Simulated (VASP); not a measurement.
Output of a VASP run:

OSZICAR:
```
       N       E                     dE             d eps       ncg     rms          rms(c)
DAV:   1     0.602905701882E+02    0.60291E+02   -0.51662E+03  7986   0.902E+02
DAV:   2    -0.498158753371E+01   -0.65272E+02   -0.61035E+02 11637   0.264E+02
DAV:   3    -0.107667092152E+02   -0.57851E+01   -0.56982E+01 12337   0.589E+01
DAV:   4    -0.108655298666E+02   -0.98821E-01   -0.98581E-01 11986   0.668E+00
DAV:   5    -0.108679114005E+02   -0.23815E-02   -0.23807E-02 12658   0.102E+00    0.108E+01
DAV:   6    -0.105213987326E+02    0.34651E+00   -0.10716E+00 12187   0.565E+00    0.784E+00
DAV:   7    -0.105331783871E+02   -0.11780E-01   -0.15158E-01 12884   0.248E+00    0.336E+00
DAV:   8    -0.105409096630E+02   -0.77313E-02   -0.17451E-02 11169   0.930E-01    0.225E-01
DAV:   9    -0.105413357003E+02   -0.42604E-03   -0.86911E-04 10672   0.273E-01    0.131E-01
DAV:  10    -0.105417350225E+02   -0.39932E-03   -0.61489E-04 10202   0.171E-01    0.775E-02
DAV:  11    -0.105417161824E+02    0.18840E-04   -0.12157E-04 12882   0.642E-02    0.191E-02
DAV:  12    -0.105417170368E+02   -0.85434E-06   -0.42237E-06 10954   0.173E-02
   1 F= -.10541717E+02 E0= -.10541717E+02  d E =-.101213E-16
```

**OUTCAR**
```
------------------------ aborting loop because EDIFF is reached ----------------------------------------
  FORCE on cell =-STRESS in cart. coord.  units (eV):
  Direction    XX          YY          ZZ          XY          YZ          ZX
  --------------------------------------------------------------------------------------
  Total       -1.7169978     -1.7170004     -1.7169997     -0.0000053     -0.0000020     -0.0000036
  in kB      -48.7322884    -48.7323613    -48.7323425     -0.0001499     -0.0000560     -0.0001015
  external PRESSURE =     -48.7323307 kB  Pullay stress =       0.0000000 kB
  volume of cell :       56.45
      direct lattice vectors                 reciprocal lattice vectors
     0.000000000  3.044700000  3.044700000    -0.164219792  0.164219792  0.164219792
     3.044700000  0.000000000  3.044700000     0.164219792 -0.164219792  0.164219792
     3.044700000  3.044700000  0.000000000     0.164219792  0.164219792 -0.164219792
  FREE ENERGIE OF THE ION-ELECTRON SYSTEM (eV)
  ---------------------------------------------------
  free  energy   TOTEN  =       -10.5417170368 eV

  energy  without entropy=      -10.5417170368  energy(sigma->0) =      -10.54171704
```
(Selected blocks of OUTCAR.)

POSCAR:
```
EuS
1
    0.0000000000     3.0447000000     3.0447000000
    3.0447000000     0.0000000000     3.0447000000
    3.0447000000     3.0447000000     0.0000000000
Eu S
1 1
Direct
  0.0000000000   0.0000000000   0.0000000000
  0.5000000000   0.5000000000   0.5000000000
```

Problem. Write an INCAR and KPOINTS that could have produced this output.

Solution. This is not unique; one that fits is the input of the run itself, PBE GGA, plane waves, VASP's PBE PAW potentials (set 64).

**INCAR**
```
ALGO = Normal
EDIFF = 1E-6
ENCUT = 400
GGA = PE
ISIF = 2
ISMEAR = 0
ISYM = -1
LASPH = T
LCHARG = F
LMAXMIX = 6
LREAL = F
LWAVE = F
NELM = 100
PREC = Accurate
SIGMA = 0.05
SYSTEM = EuS
```

### KPOINTS
```
kpoints
0
Gamma
  7 7 7
0 0 0
```

POTCAR, in this order: Eu_2 S (PBE.64 set). Program: vasp_std.

The 4f electrons are frozen in the core of the lanthanide potential, so 4f levels, which can set the real gap, and their magnetism are missing.

The compound is EuS in the rock salt structure. The cell was not relaxed at this level. The run is one of a series of settings (ISYM = -1 against the base run), some of them coarse on purpose.
